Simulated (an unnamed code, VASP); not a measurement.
EuSb in VASP and in the unnamed code

```xyz
2
Lattice="0.0000 3.5362 3.5362 3.5362 0.0000 3.5362 3.5362 3.5362 0.0000" Properties=species:S:1:pos:R:3 pbc="T T T"
Eu    0.0000    0.0000    0.0000
Sb    1.7681    1.7681    1.7681
```

Alike in both runs: task single point; functional PBEsol; k mesh 8 × 8 × 8; occupations gaussian, width 0.05 eV; collinear spin.

|  | VASP | unnamed code |
| --- | --- | --- |
| version | VASP 6.6.1 | unnamed code |
| potentials or method | VASP PAW PBE potentials, release 64 (Eu, Sb) | scalar-relativistic, plane waves, PAW |
| plane-wave cutoff (eV) | 520 | 420 |
| valence electrons in the cell | 22 | 32 |

|  | VASP | unnamed code | unnamed code less VASP |
| --- | --- | --- | --- |
| gap on the k mesh at the Fermi level (eV) | none | none | - |
| pressure (GPa) | 0.5 | 0.5 | +0.03 |
| net moment per atom (μB) | 3.00 | 3.00 | 0.000 |
| size of the moment on the site where the two differ most (μB) | 6.37 | 6.52 | +0.153 |

Site moments also hang on the region over which each program counts them. A gap of «none» marks a metal or a gap that the smearing closes. The two sets of potentials don't hold the same shells in valence. The unnamed code warned: «given_moment_on_shells».

Caveats: the PAW data sets were made with another functional, which shifts forces and pressure a little (VASP); spin-orbit coupling is left out, which moves the levels of the heavy elements; a cell with one magnetic atom can't hold antiferromagnetic order, which such compounds often take; without U or exact exchange the f levels are misplaced, which can close gaps and shift moments and volumes. The state reached can hang on the start; a lower one may exist.
